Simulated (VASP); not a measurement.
```
CELL_PARAMETERS angstrom
     -3.33933     4.73159     2.94343
      3.33933    -4.73159     2.94343
      3.33933     4.73159    -2.94343
ATOMIC_POSITIONS crystal
  Si 0.75000 0.75000 0.00000
  Si 0.25000 0.25000 0.00000
  Se 0.37324 0.69002 0.06327
  Se 0.62676 0.30998 0.93673
  Se 0.12676 0.19002 0.31678
  Se 0.87324 0.80998 0.68322
```

These are r2SCAN meta-GGA, VASP's PBE PAW potentials (set 64) (plane waves; VASP) values and carry that method's errors. Settings: 400 eV cut-off, 6×6×6 Γ-centred mesh, tetrahedra with Blöchl corrections, potentials Si Se.

The cores are frozen, which limits the accuracy of field gradients.

Question: Give the principal components of the electric field gradient (V/Å²) and the asymmetry η at each nucleus.

Answer: 
```tsv
atom	Vxx	Vyy	Vzz	η
Si1	-2.3	-0.6	2.9	0.59
Si2	-2.3	-0.6	2.9	0.59
Se3	238.8	74.2	-313.0	0.53
Se4	238.8	74.2	-313.0	0.53
Se5	238.8	74.2	-313.0	0.53
Se6	238.8	74.2	-313.0	0.53
```

The structure comes from a computed database's SiSe2 entry (Ibam); how it stands against other phases isn't given here. It was relaxed first.
